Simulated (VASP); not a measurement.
These are PBE GGA with D3 dispersion (zero damping), VASP's PBE PAW potentials (set 64) (plane waves; VASP) values and carry that method's errors.

VASP input:

INCAR:
```
! general
SYSTEM  = NbN
PREC    = Accurate
ENCUT   = 520
LREAL   = F
LASPH   = T
ICHARG  = 11

! electronic loop
EDIFF   = 1E-7
NELM    = 100
ALGO    = Normal
LMAXMIX = 4

! smearing
ISMEAR  = 0
SIGMA   = 0.05

! functional
GGA     = PE
IVDW    = 11

! output
LWAVE   = F
LCHARG  = F
LORBIT  = 11
```

POSCAR:
```
NbN
1
   -0.0000000000     2.1937566423     2.1937566423
    2.1937566423     0.0000000000     2.1937566423
    2.1937566423     2.1937566423     0.0000000000
Nb N
1 1
Direct
  0.0000000000   0.0000000000   0.0000000000
  0.5000000000   0.5000000000   0.5000000000
```

File KPOINTS:
```
k-points along high-symmetry lines
15
Line-mode
Reciprocal
  0.000000   0.000000   0.000000 ! GAMMA
  0.500000   0.000000   0.500000 ! X

  0.500000   0.000000   0.500000 ! X
  0.625000   0.250000   0.625000 ! U

  0.375000   0.375000   0.750000 ! K
  0.000000   0.000000   0.000000 ! GAMMA

  0.000000   0.000000   0.000000 ! GAMMA
  0.500000   0.500000   0.500000 ! L

  0.500000   0.500000   0.500000 ! L
  0.500000   0.250000   0.750000 ! W

  0.500000   0.250000   0.750000 ! W
  0.500000   0.000000   0.500000 ! X
```

POTCAR, in this order: Nb_sv N (PBE.64 set). Program: vasp_std. Read from the step before: CHGCAR.

**Question.** What will the output report for the number of irreducible k-points (NKPTS), largest plane-wave count, number of space-group operations, FFT grid (NGX, NGY, NGZ)?

**Answer.** 
```yaml
number of irreducible k-points (NKPTS): 90
largest_plane_wave_count: 588
number_of_space_group_operations: 48
FFT grid (NGX, NGY, NGZ): 24 × 24 × 24
```

The compound is NbN in the rock salt structure, the cubic δ form, which competes with hexagonal ones. It was relaxed first.
